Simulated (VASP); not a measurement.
BN (space group R3m): computed properties

Calculation: PBEsol GGA, VASP's PBE PAW potentials (set 64) (plane waves; VASP).

* **space group**: R3m (160)
* **cell**: a = 2.5054 Å, b = 2.5054 Å, c = 10.2023 Å, α = 90.00°, β = 90.00°, γ = 120.00°
* **volume per atom**: 9.24 Å³/atom
* **band gap (over mesh and band path)**: 4.13 eV
* **smallest direct gap (over mesh and band path)**: 4.62 eV
* **Hill bulk modulus**: 126 GPa
* **Hill shear modulus**: 89.2 GPa
* **Poisson's ratio**: 0.214
* **band-edge character**: indirect, Γ-S0 at 0.91 to F
* **density**: 2.23 g/cm³
* **mean ε∞ (DFPT)**: 4.04
* **mean ε∞ (independent particles)**: 4.23

```
CELL_PARAMETERS angstrom
      1.25272     0.72326     3.40078
     -1.25272     0.72326     3.40078
      0.00000    -1.44652     3.40078
ATOMIC_POSITIONS crystal
  B  0.99961 0.99961 0.99961
  N  0.33282 0.33282 0.33282
```

The structure comes from a computed database's BN entry (R3m); how it stands against other phases isn't given here. It was relaxed first. Symmetry was kept, so distortions that lower it aren't found.
